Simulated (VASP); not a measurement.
VASP runs on BaTe$_{2}$ (space group I4/mcm) share one base input (PBEsol GGA, plane waves, VASP's PBE PAW potentials (set 64)) and change the settings named in each case.

INCAR:
```
SYSTEM  =  BaTe2
PREC  =  Accurate; ENCUT  =  300; LREAL  =  .FALSE.
LASPH  =  .TRUE.
EDIFF  =  1E-6; NELM  =  100; ALGO  =  Normal
LMAXMIX  =  4
ISMEAR  =  -1; SIGMA  =  0.02
GGA  =  PS
ISIF  =  2
LWAVE  =  .FALSE.; LCHARG  =  .FALSE.
```

File KPOINTS:
```
Automatic
0
Gamma
  3 3 3
0 0 0
```

### POSCAR
```
BaTe2
1
   -3.6328750000     3.6328750000     4.5416200000
    3.6328750000    -3.6328750000     4.5416200000
    3.6328750000     3.6328750000    -4.5416200000
Ba Te
2 4
Direct
  0.7500000000   0.7500000000   0.0000000000
  0.2500000000   0.2500000000   0.0000000000
  0.3639400000   0.8639400000   0.2278800000
  0.6360600000   0.1360600000   0.7721200000
  0.8639400000   0.6360600000   0.5000000000
  0.1360600000   0.3639400000   0.5000000000
```

POTCAR, in this order: Ba_sv Te (PBE.64 set). Program: vasp_std.

```csv
change,E(σ→0) (eV/atom),pressure (GPa),largest force (eV/Å)
base run,-4.2267,-1.64,0.155
"GGA removed, POTCAR Ba_sv Te (LDA.64 set)",-4.4432,-2.67,0.125
"GGA_COMPAT = .FALSE., LNONCOLLINEAR = .TRUE., LSORBIT = .TRUE., MAGMOM = 0.0 0.0 0.0 0.0 0.0 0.0 0.0 0.0 0.0 0.0 0.0 0.0 0.0 0.0 0.0 0.0 0.0 0.0, program vasp_ncl",-4.3601,?,?
KPOINTS 6×6×6 Γ-centred mesh,-4.2263,?,?
```

Task: Some entries are withheld; supply them.

Result: 
- KPOINTS 6×6×6 Γ-centred mesh, pressure (GPa): -1.65
- KPOINTS 6×6×6 Γ-centred mesh, largest force (eV/Å): 0.145
- GGA_COMPAT = .FALSE., LNONCOLLINEAR = .TRUE., LSORBIT = .TRUE., MAGMOM = 0.0 0.0 0.0 0.0 0.0 0.0 0.0 0.0 0.0 0.0 0.0 0.0 0.0 0.0 0.0 0.0 0.0 0.0, program vasp_ncl, pressure (GPa): -1.58
- GGA_COMPAT = .FALSE., LNONCOLLINEAR = .TRUE., LSORBIT = .TRUE., MAGMOM = 0.0 0.0 0.0 0.0 0.0 0.0 0.0 0.0 0.0 0.0 0.0 0.0 0.0 0.0 0.0 0.0 0.0 0.0, program vasp_ncl, largest force (eV/Å): 0.204

Energies of different potentials or functionals have different zeros.  Unless said otherwise, spin-orbit coupling is left out, though it shifts the bands of the heavy elements here. At 300 eV the pressure can carry a Pulay error.

Left out are runs that ran out of time, are held back, or changed the cell or the kind of run, fixed moments of cells without a moment, rows past the twelfth, gaps on odd meshes, pressures of charged cells and columns that move by less than the noise.

The structure comes from a computed database's BaTe2 entry (I4/mcm); how it stands against other phases isn't given here. The cell was not relaxed at this level, forces remain on its atoms.
